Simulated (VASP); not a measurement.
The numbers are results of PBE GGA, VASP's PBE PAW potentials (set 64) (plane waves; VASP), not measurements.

A VASP calculation is set up with these files.

File POSCAR:
```
PbO
1
    1.7581570000     1.0150720000     3.0090780000
   -1.7581570000     1.0150720000     3.0090780000
    0.0000000000    -2.0301450000     3.0090780000
Pb O
1 1
Direct
  0.7624000000   0.7624000000   0.7624000000
  0.2376000000   0.2376000000   0.2376000000
```

INCAR:
```
SYSTEM=PbO
PREC=Accurate; ENCUT=400; LREAL=.False.
LASPH=.True.
EDIFF=1E-8; NELM=100; ALGO=Normal
LMAXMIX=4
ISMEAR=0; SIGMA=0.2
GGA=PE
IBRION=8; NSW=1; ISIF=2
LWAVE=.False.; LCHARG=.False.
LEPSILON=.True.
```

File KPOINTS:
```
K-points
0
G
9 9 9
0 0 0
```

POTCAR, in this order: Pb_d O (PBE.64 set). Program: vasp_std.

What VASP printed:

OUTCAR:
```
 ion  position               nearest neighbor table
   1  0.762  0.762  0.762-   2 2.40   2 2.40   2 2.40   2 2.67   2 2.67   2 2.67
   2  0.238  0.238  0.238-   1 2.40   1 2.40   1 2.40   1 2.67   1 2.67   1 2.67
  LATTYP: Found a trigonal (rhomboedric) cell.
 ALAT       =     3.6298812118
 COS(alpha) =     0.5307973265
 Subroutine PRICEL returns:
 Original cell was already a primitive cell.
 Subroutine GETGRP returns: Found  6 space group operations
The static configuration has the point symmetry C_3v.
The dynamic configuration has the point symmetry C_3v.
 Subroutine INISYM returns: Found  6 space group operations
 Subroutine IBZKPT returns following result:
 Found     85 irreducible k-points:

 Following reciprocal coordinates:
            Coordinates               Weight
  0.000000  0.000000  0.000000      1.000000
  0.111111  0.000000  0.000000      6.000000
  0.222222  0.000000  0.000000      6.000000
  0.333333 -0.000000  0.000000      6.000000
  0.444444  0.000000  0.000000      6.000000
  0.111111  0.111111  0.000000      6.000000
  0.222222  0.111111  0.000000     12.000000
  0.333333  0.111111  0.000000     12.000000
  0.444444  0.111111  0.000000     12.000000
 -0.444444  0.111111 -0.000000     12.000000
 -0.333333  0.111111 -0.000000     12.000000
 -0.222222  0.111111 -0.000000     12.000000
 -0.111111  0.111111  0.000000      6.000000
  0.222222  0.222222  0.000000      6.000000
  0.333333  0.222222  0.000000     12.000000
  0.444444  0.222222  0.000000     12.000000
 -0.444444  0.222222 -0.000000     12.000000
 -0.333333  0.222222 -0.000000     12.000000
 -0.222222  0.222222  0.000000      6.000000
  0.333333  0.333333  0.000000      6.000000
  0.444444  0.333333  0.000000     12.000000
 -0.444444  0.333333  0.000000     12.000000
 -0.333333  0.333333  0.000000      6.000000
...
```

File OSZICAR:
```
...
RMM:   8    -0.856018463832E+01   -0.35021E-03    0.18873E-04  9875   0.603E-02    0.384E-03
RMM:   9    -0.856030963586E+01   -0.12500E-03   -0.78347E-05 10316   0.288E-02    0.135E-03
RMM:  10    -0.856029085276E+01    0.18783E-04    0.15225E-05  9143   0.106E-02    0.277E-04
RMM:  11    -0.856031022084E+01   -0.19368E-04    0.87388E-06 10221   0.476E-03    0.974E-05
RMM:  12    -0.856031133469E+01   -0.11138E-05    0.15365E-05 10536   0.183E-03    0.629E-05
RMM:  13    -0.856030980656E+01    0.15281E-05    0.10582E-05 10057   0.771E-04    0.305E-05
RMM:  14    -0.856031051246E+01   -0.70590E-06    0.82895E-06  9675   0.351E-04    0.977E-06
 Linear response to external field, progress :
  Direction:   3
       N       E                     dE             d eps       ncg     rms          rms(c)
RMM:   1    -0.111160138653E+01   -0.11116E+01   -0.55127E+00  3724   0.629E+00
RMM:   2    -0.757291152262E+01   -0.64613E+01   -0.64288E-02  4172   0.175E+00    0.238E+00
RMM:   3    -0.749998565860E+01    0.72926E-01   -0.11728E-01  3858   0.290E+00    0.120E+00
RMM:   4    -0.752341768800E+01   -0.23432E-01   -0.54144E-02  4153   0.223E+00    0.453E-01
RMM:   5    -0.755002089871E+01   -0.26603E-01   -0.11703E-02  4209   0.114E+00    0.159E-01
RMM:   6    -0.756636217088E+01   -0.16341E-01   -0.24531E-03  4104   0.489E-01    0.290E-02
RMM:   7    -0.756828292632E+01   -0.19208E-02   -0.14752E-04  4026   0.155E-01    0.164E-02
RMM:   8    -0.756906267588E+01   -0.77975E-03    0.57202E-05  4047   0.696E-02    0.499E-03
RMM:   9    -0.756944771921E+01   -0.38504E-03   -0.14235E-05  4186   0.270E-02    0.155E-03
RMM:  10    -0.756945359043E+01   -0.58712E-05   -0.25827E-05  3766   0.136E-02    0.409E-04
RMM:  11    -0.756946204864E+01   -0.84582E-05    0.19171E-06  4068   0.490E-03    0.200E-04
RMM:  12    -0.756946143420E+01    0.61444E-06   -0.17305E-06  4262   0.204E-03    0.828E-05
RMM:  13    -0.756946140578E+01    0.28425E-07    0.62353E-07  4204   0.892E-04    0.255E-05
RMM:  14    -0.756946090395E+01    0.50183E-06   -0.82744E-08  3469   0.371E-04    0.137E-05
RMM:  15    -0.756946071605E+01    0.18791E-06    0.25593E-07  2335   0.151E-04    0.759E-06
 Linear response DOF=           4
 Linear response progress:
  Degree of freedom:   1/  4
       N       E                     dE             d eps       ncg     rms          rms(c)
RMM:   1    -0.320019071394E+00   -0.32002E+00   -0.14362E-01 14113   0.641E+00
RMM:   2    -0.322643632329E+00   -0.26246E-02   -0.15194E-02 16280   0.136E+00    0.412E-02
RMM:   3    -0.322521255007E+00    0.12238E-03   -0.16881E-03 17284   0.399E-01    0.239E-02
RMM:   4    -0.322012009877E+00    0.50925E-03   -0.16422E-04 17156   0.142E-01    0.446E-03
RMM:   5    -0.322044718001E+00   -0.32708E-04   -0.20033E-05 17248   0.484E-02    0.308E-03
RMM:   6    -0.322046817138E+00   -0.20991E-05   -0.42983E-06 17879   0.209E-02    0.118E-03
RMM:   7    -0.322054738067E+00   -0.79209E-05   -0.13149E-06 17812   0.801E-03    0.398E-04
RMM:   8    -0.322054084531E+00    0.65354E-06   -0.46320E-07 18091   0.283E-03    0.458E-05
RMM:   9    -0.322054034148E+00    0.50382E-07    0.11172E-07 18205   0.108E-03    0.308E-05
RMM:  10    -0.322053823605E+00    0.21054E-06   -0.82550E-08 18096   0.457E-04    0.114E-05
RMM:  11    -0.322053659915E+00    0.16369E-06   -0.33442E-08 18400   0.231E-04    0.614E-06
RMM:  12    -0.322053476440E+00    0.18347E-06   -0.14945E-08 18522   0.124E-04    0.138E-06
RMM:  13    -0.322053491611E+00   -0.15171E-07   -0.16335E-08 20691   0.675E-05    0.565E-07
RMM:  14    -0.322053494125E+00   -0.25143E-08    0.17256E-10 20601   0.357E-05    0.311E-07
 Linear response progress:
  Degree of freedom:   2/  4
       N       E                     dE             d eps       ncg     rms          rms(c)
RMM:   1    -0.321808827580E+00   -0.32181E+00   -0.13766E-01  3288   0.648E+00
RMM:   2    -0.324416998401E+00   -0.26082E-02   -0.15207E-02  3814   0.133E+00    0.467E-02
RMM:   3    -0.324198212014E+00    0.21879E-03   -0.16894E-03  4031   0.397E-01    0.264E-02
RMM:   4    -0.323683949325E+00    0.51426E-03   -0.16664E-04  4023   0.147E-01    0.779E-03
RMM:   5    -0.323631091183E+00    0.52858E-04   -0.23293E-05  4055   0.506E-02    0.400E-03
RMM:   6    -0.323649132744E+00   -0.18042E-04   -0.43145E-06  3775   0.241E-02    0.150E-03
RMM:   7    -0.323644465922E+00    0.46668E-05   -0.11405E-06  4153   0.104E-02    0.892E-04
RMM:   8    -0.323647416614E+00   -0.29507E-05   -0.15606E-07  3749   0.355E-03    0.434E-04
RMM:   9    -0.323649473575E+00   -0.20570E-05   -0.45624E-08  4142   0.167E-03    0.979E-05
RMM:  10    -0.323648980261E+00    0.49331E-06   -0.13560E-08  4107   0.621E-04    0.560E-05
RMM:  11    -0.323648503116E+00    0.47715E-06   -0.82334E-09  4198   0.318E-04    0.179E-05
RMM:  12    -0.323648521946E+00   -0.18830E-07    0.10649E-09  4197   0.160E-04    0.680E-06
RMM:  13    -0.323648530860E+00   -0.89147E-08   -0.13191E-09  4261   0.850E-05    0.148E-06
 Linear response progress:
  Degree of freedom:   3/  4
       N       E                     dE             d eps       ncg     rms          rms(c)
RMM:   1    -0.367788797075E+00   -0.36779E+00    0.35217E-01 22541   0.397E+00
RMM:   2    -0.362574476163E+00    0.52143E-02   -0.12653E-02 15771   0.117E+00    0.970E-02
RMM:   3    -0.363995270033E+00   -0.14208E-02   -0.21575E-03 17436   0.429E-01    0.556E-02
RMM:   4    -0.365744690582E+00   -0.17494E-02   -0.51753E-04 16390   0.197E-01    0.143E-02
RMM:   5    -0.365655481903E+00    0.89209E-04   -0.56282E-05 17663   0.745E-02    0.415E-03
RMM:   6    -0.365668779014E+00   -0.13297E-04   -0.10040E-05 17971   0.277E-02    0.141E-03
RMM:   7    -0.365664950359E+00    0.38287E-05   -0.16252E-06 17899   0.103E-02    0.423E-04
RMM:   8    -0.365668606976E+00   -0.36566E-05   -0.17808E-07 18172   0.356E-03    0.173E-04
RMM:   9    -0.365666262678E+00    0.23443E-05   -0.32792E-08 17710   0.148E-03    0.517E-05
RMM:  10    -0.365666262385E+00    0.29300E-09    0.15900E-08 18842   0.579E-04    0.183E-05
 Linear response progress:
  Degree of freedom:   4/  4
       N       E                     dE             d eps       ncg     rms          rms(c)
RMM:   1    -0.366587023571E+00   -0.36659E+00    0.37244E-01  4895   0.402E+00
RMM:   2    -0.363453099004E+00    0.31339E-02   -0.11529E-02  3829   0.103E+00    0.967E-02
RMM:   3    -0.364932731629E+00   -0.14796E-02   -0.17593E-03  4069   0.356E-01    0.563E-02
RMM:   4    -0.366576906698E+00   -0.16442E-02   -0.44198E-04  3804   0.177E-01    0.149E-02
RMM:   5    -0.366594889648E+00   -0.17983E-04   -0.52512E-05  4153   0.734E-02    0.858E-03
RMM:   6    -0.366530654137E+00    0.64236E-04   -0.94193E-06  3740   0.282E-02    0.188E-03
RMM:   7    -0.366552758863E+00   -0.22105E-04   -0.14351E-06  4150   0.111E-02    0.719E-04
RMM:   8    -0.366553275174E+00   -0.51631E-06   -0.21438E-07  3796   0.413E-03    0.172E-04
RMM:   9    -0.366548205088E+00    0.50701E-05   -0.34516E-08  4084   0.176E-03    0.932E-05
RMM:  10    -0.366549122505E+00   -0.91742E-06   -0.50451E-09  4090   0.637E-04    0.233E-05
RMM:  11    -0.366549270994E+00   -0.14849E-06   -0.38661E-10  3996   0.265E-04    0.108E-05
RMM:  12    -0.366549401820E+00   -0.13083E-06    0.18321E-11  4057   0.990E-05    0.331E-06
RMM:  13    -0.366549372517E+00    0.29303E-07    0.21546E-09  4210   0.355E-05    0.985E-07
RMM:  14    -0.366549372876E+00   -0.35902E-09   -0.11669E-10  4148   0.148E-05    0.337E-07
 Linear response finished
```

### OUTCAR
```
------------------------ aborting loop because EDIFF is reached ----------------------------------------

 HEAD OF MICROSCOPIC STATIC DIELECTRIC TENSOR (INDEPENDENT PARTICLE, excluding Hartree and local field effects)
 ------------------------------------------------------
          97.430543     0.000000    -0.000000
          -0.000000    97.430527    -0.000010
           0.000000    -0.000010    86.089450
 ------------------------------------------------------

 MACROSCOPIC STATIC DIELECTRIC TENSOR (including local field effects in DFT)
 ------------------------------------------------------
          95.639697    -0.000000    -0.000000
           0.000000    95.639681    -0.000009
           0.000000    -0.000009    84.738052
 ------------------------------------------------------

 PIEZOELECTRIC TENSOR (including local field effects)  for field in x, y, z        (e  Angst)
          XX          YY          ZZ          XY          YZ          ZX
  --------------------------------------------------------------------------------
  x     0.00000     0.00000     0.00000     1.29701     0.00000    -0.46796
  y     1.29701    -1.29701    -0.00000     0.00000    -0.46795     0.00000
  z    -0.77106    -0.77106     3.28328     0.00000    -0.00000     0.00000

 PIEZOELECTRIC TENSOR (including local field effects)  for field in x, y, z        (C/m^2)
          XX          YY          ZZ          XY          YZ          ZX
  --------------------------------------------------------------------------------
  x     0.00000     0.00000     0.00000     0.64493     0.00000    -0.23269
  y     0.64493    -0.64493    -0.00000     0.00000    -0.23269     0.00000
  z    -0.38341    -0.38341     1.63260     0.00000    -0.00000     0.00000

 BORN EFFECTIVE CHARGES (including local field effects) (in |e|, cummulative output)
 ---------------------------------------------------------------------------------
 ion    1
    1     2.58744     0.00000     0.00000
    2     0.00000     2.58744    -0.00000
    3     0.00000    -0.00000     3.26526
 ion    2
    1    -2.58744     0.00000     0.00000
    2     0.00000    -2.58744     0.00000
    3     0.00000     0.00000    -3.26526

   1 f  =    5.247070 THz    32.968312 2PiTHz  175.023407 cm-1    21.700127 meV
             X         Y         Z           dx          dy          dz
      0.000000 -0.000001  6.882363     0.000000    0.000000   -0.267570
      0.000000 -0.000000  2.144871    -0.000000   -0.000000    0.963538

   2 f  =    4.343683 THz    27.292162 2PiTHz  144.889654 cm-1    17.964020 meV
             X         Y         Z           dx          dy          dz
      0.000000 -0.000001  6.882363    -0.267688   -0.000000   -0.000000
      0.000000 -0.000000  2.144871     0.963506    0.000000    0.000000

   3 f  =    4.343682 THz    27.292160 2PiTHz  144.889642 cm-1    17.964018 meV
             X         Y         Z           dx          dy          dz
      0.000000 -0.000001  6.882363    -0.000000    0.267688    0.000000
      0.000000 -0.000000  2.144871     0.000000   -0.963506   -0.000000

   4 f/i=    0.000235 THz     0.001474 2PiTHz    0.007823 cm-1     0.000970 meV
             X         Y         Z           dx          dy          dz
      0.000000 -0.000001  6.882363    -0.056052   -0.961874   -0.000000
      0.000000 -0.000000  2.144871    -0.015573   -0.267234   -0.000000

   5 f/i=    0.000235 THz     0.001474 2PiTHz    0.007823 cm-1     0.000970 meV
             X         Y         Z           dx          dy          dz
      0.000000 -0.000001  6.882363    -0.961874    0.056052    0.000000
      0.000000 -0.000000  2.144871    -0.267234    0.015573    0.000000

   6 f/i=    0.000923 THz     0.005801 2PiTHz    0.030797 cm-1     0.003818 meV
             X         Y         Z           dx          dy          dz
      0.000000 -0.000001  6.882363     0.000000    0.000000   -0.963538
      0.000000 -0.000000  2.144871     0.000000    0.000000   -0.267570

 MACROSCOPIC STATIC DIELECTRIC TENSOR IONIC CONTRIBUTION
 ------------------------------------------------------
          32.795495     0.000000     0.000000
           0.000000    32.795490    -0.000004
           0.000000    -0.000004    35.806966
 ------------------------------------------------------

 ELASTIC MODULI CONTR FROM IONIC RELAXATION (kBar)
 Direction    XX          YY          ZZ          XY          YZ          ZX
 --------------------------------------------------------------------------------
 XX        -365.7399    -41.2359   -251.2698     -0.0000    240.9075      0.0000
 YY         -41.2359   -365.7397   -251.2698      0.0000   -240.9073     -0.0000
 ZZ        -251.2698   -251.2698   -310.2716     -0.0000      0.0000      0.0000
 XY          -0.0000      0.0000     -0.0000   -162.2520      0.0000    242.5051
 YZ         240.9075   -240.9073      0.0000      0.0000   -357.6930     -0.0000
 ZX           0.0000     -0.0000      0.0000    242.5051     -0.0000   -362.4529
 --------------------------------------------------------------------------------

 PIEZOELECTRIC TENSOR IONIC CONTR  for field in x, y, z        (C/m^2)
          XX          YY          ZZ          XY          YZ          ZX
  --------------------------------------------------------------------------------
  x    -0.00000     0.00000    -0.00000    -2.17057     0.00000     3.24418
  y    -2.17057     2.17057    -0.00000    -0.00000     3.22281     0.00000
  z     2.53995     2.53995     3.13637    -0.00000    -0.00000     0.00000
```
(Selected blocks of OUTCAR.)

At this cut-off the stress carries a Pulay error, which pulls relaxed volumes low. The gap on this mesh is only 0.37 eV, against a smearing width of 0.2 eV, and VASP warned of an internal error in the linear response (LRF_COMMUTATOR). The dielectric and piezoelectric tensors and Born charges are therefore not reliable values for this structure. The dielectric response may also not be converged in the k-mesh.

The structure was generated: PbO was put into an ordered model structure, which need not be its known phase. Neither the cell nor the atoms were relaxed at this level: forces of 0.13 eV/Å and a pressure of 12.6 GPa remain, so the frequencies are not those of an equilibrium structure. The run is one of a series of settings (EDIFF = 1E-8, IBRION = 8, LEPSILON = .TRUE., NSW = 1 against the base run), some of them coarse on purpose.
